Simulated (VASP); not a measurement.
Method: PBE GGA, VASP's PBE PAW potentials (set 64) (plane waves; VASP 6.6.1).

Input for VASP

**INCAR**
```
LASPH = .TRUE.   ! aspherical one-centre terms
SYSTEM = ZnS
LREAL = .FALSE.
ENCUT = 480   ! plane-wave cut-off (eV)
NSW = 60
IBRION = 2
ISIF = 3   ! ions, shape and volume
GGA = PE
ALGO = Normal   ! blocked Davidson
SIGMA = 0.05   ! width (eV)
NELM = 100
LCHARG = .FALSE.
ISMEAR = 0
LMAXMIX = 4
PREC = Accurate
EDIFF = 1E-6   ! SCF stop (eV)
EDIFFG = -0.01
LWAVE = .FALSE.
```

**POSCAR**
```
ZnS
1.0
  0.0000000000   2.7231490589   2.7231490589
  2.7231490589   0.0000000000   2.7231490589
  2.7231490589   2.7231490589   0.0000000000
Zn S
1 1
direct
  0.0000000000   0.0000000000   0.0000000000
  0.2500000000   0.2500000000   0.2500000000
```

### KPOINTS
```
Automatic mesh
0
Gamma
8 8 8
0 0 0
```

POTCAR, in this order: Zn S (PBE.64 set). Program: vasp_std.

What VASP printed:

**OUTCAR**
```
 ion  position               nearest neighbor table
   1  0.000  0.000  0.000-   2 2.36   2 2.36   2 2.36   2 2.36
   2  0.250  0.250  0.250-   1 2.36   1 2.36   1 2.36   1 2.36
  LATTYP: Found a face centered cubic cell.
 ALAT       =     5.4462981178
 Subroutine PRICEL returns:
 Original cell was already a primitive cell.
 Subroutine GETGRP returns: Found 24 space group operations
The static configuration has the point symmetry T_d .
The dynamic configuration has the point symmetry T_d .
 Subroutine INISYM returns: Found 24 space group operations
 Subroutine IBZKPT returns following result:
 Found     29 irreducible k-points:

 Following reciprocal coordinates:
            Coordinates               Weight
  0.000000  0.000000  0.000000      1.000000
  0.125000  0.000000  0.000000      8.000000
  0.250000  0.000000  0.000000      8.000000
  0.375000  0.000000  0.000000      8.000000
  0.500000  0.000000  0.000000      4.000000
  0.125000  0.125000  0.000000      6.000000
  0.250000  0.125000  0.000000     24.000000
  0.375000  0.125000  0.000000     24.000000
  0.500000  0.125000  0.000000     24.000000
 -0.375000  0.125000  0.000000     24.000000
 -0.250000  0.125000  0.000000     24.000000
 -0.125000  0.125000  0.000000     12.000000
  0.250000  0.250000  0.000000      6.000000
  0.375000  0.250000  0.000000     24.000000
  0.500000  0.250000  0.000000     24.000000
 -0.375000  0.250000  0.000000     24.000000
 -0.250000  0.250000  0.000000     12.000000
  0.375000  0.375000  0.000000      6.000000
  0.500000  0.375000  0.000000     24.000000
 -0.375000  0.375000  0.000000     12.000000
  0.500000  0.500000  0.000000      3.000000
  0.375000  0.250000  0.125000     24.000000
  0.500000  0.250000  0.125000     48.000000
 -0.375000  0.250000  0.125000     24.000000
  0.500000  0.375000  0.125000     24.000000
 -0.375000  0.375000  0.125000     48.000000
 -0.250000  0.375000  0.125000     24.000000
 -0.375000  0.500000  0.125000     12.000000
 -0.250000  0.500000  0.250000      6.000000
   k-points           NKPTS =     29   k-points in BZ     NKDIM =     29   number of bands    NBANDS=     13
   number of dos      NEDOS =    301   number of ions     NIONS =      2
   total plane-waves  NPLWV =  21952
   dimension x,y,z NGX =    28 NGY =   28 NGZ =   28
   dimension x,y,z NGXF=    56 NGYF=   56 NGZF=   56
   ions per type =               1   1
   PREC   = accura    normal or accurate (medium, high low for compatibility)
   ISTART =      0    job   : 0-new  1-cont  2-samecut
   ICHARG =      2    charge: 1-file 2-atom 10-const
   ISPIN  =      1    spin polarized calculation?
   LNONCOLLINEAR =      F non collinear calculations
   LSORBIT =      F    spin-orbit coupling
   INIWAV =      1    electr: 0-lowe 1-rand  2-diag
   ENCUT  =  480.0 eV  35.28 Ry    5.94 a.u.   6.88  6.88  6.88*2*pi/ulx,y,z
   NELM   =    100;   NELMIN=  2; NELMDL= -5     # of ELM steps
   EDIFF  = 0.1E-05   stopping-criterion for ELM
   LREAL  =      F    real-space projection
   NLSPLINE    = F    spline interpolate recip. space projectors
   LMAXMIX     =    4 max onsite mixed and CHGCAR
   VOSKOWN=      0    Vosko Wilk Nusair interpolation
   EDIFFG = -.1E-01   stopping-criterion for IOM
   NSW    =     60    number of steps for IOM
   NBLOCK =      1;   KBLOCK =     60    inner block; outer block
   IBRION =      2    ionic relax: 0-MD 1-quasi-New 2-CG
   NFREE  =      1    steps in history (QN), initial steepest desc. (CG)
   ISIF   =      3    stress and relaxation
   ISYM   =      2    0-nonsym 1-usesym 2-fastsym
   TEIN   =    0.0    initial temperature
   TEBEG  =    0.0;   TEEND  =   0.0 temperature during run
   SMASS  =  -3.00    Nose mass-parameter (am)
...
```

**OSZICAR**
```
       N       E                     dE             d eps       ncg     rms          rms(c)
DAV:   1     0.906261908818E+02    0.90626E+02   -0.89748E+03   754   0.158E+03
DAV:   2    -0.108890079702E+01   -0.91715E+02   -0.87080E+02   829   0.279E+02
DAV:   3    -0.719834997263E+01   -0.61094E+01   -0.60838E+01   909   0.743E+01
DAV:   4    -0.727788766456E+01   -0.79538E-01   -0.79503E-01   839   0.910E+00
DAV:   5    -0.727915064970E+01   -0.12630E-02   -0.12630E-02   934   0.111E+00    0.679E+00
DAV:   6    -0.686751181572E+01    0.41164E+00   -0.95750E-01  1125   0.363E+01    0.525E+00
DAV:   7    -0.685202631916E+01    0.15485E-01   -0.32827E-01   799   0.560E+00    0.267E+00
DAV:   8    -0.685154581245E+01    0.48051E-03   -0.54382E-03   884   0.700E-01    0.766E-01
DAV:   9    -0.685184920489E+01   -0.30339E-03   -0.10948E-03   837   0.312E-01    0.122E-01
DAV:  10    -0.685199386548E+01   -0.14466E-03   -0.14250E-04   849   0.127E-01    0.569E-02
DAV:  11    -0.685201511811E+01   -0.21253E-04   -0.33184E-05   832   0.763E-02    0.739E-03
DAV:  12    -0.685201636071E+01   -0.12426E-05   -0.28115E-06   838   0.197E-02    0.551E-03
DAV:  13    -0.685201623458E+01    0.12613E-06   -0.27996E-07   512   0.130E-02
   1 F= -.68520162E+01 E0= -.68520162E+01  d E =-.685202E+01
```

**OUTCAR**
```
------------------------ aborting loop because EDIFF is reached ----------------------------------------
  FORCE on cell =-STRESS in cart. coord.  units (eV):
  Direction    XX          YY          ZZ          XY          YZ          ZX
  --------------------------------------------------------------------------------------
  Total        0.0015490      0.0015490      0.0015490     -0.0000000      0.0000000      0.0000000
  in kB        0.0614496      0.0614496      0.0614496     -0.0000000      0.0000000      0.0000000
  external PRESSURE =       0.0614496 kB  Pullay stress =       0.0000000 kB
  volume of cell :       40.39
      direct lattice vectors                 reciprocal lattice vectors
     0.000000000  2.723149059  2.723149059    -0.183610955  0.183610955  0.183610955
     2.723149059  0.000000000  2.723149059     0.183610955 -0.183610955  0.183610955
     2.723149059  2.723149059  0.000000000     0.183610955  0.183610955 -0.183610955
  FREE ENERGIE OF THE ION-ELECTRON SYSTEM (eV)
  ---------------------------------------------------
  free  energy   TOTEN  =        -6.8520162346 eV

  energy  without entropy=       -6.8520162346  energy(sigma->0) =       -6.85201623

 reached required accuracy - stopping structural energy minimisation
```
(Selected blocks of OUTCAR.)

The compound is ZnS in the zinc blende structure. It was relaxed first. The start is the result of an earlier pass.
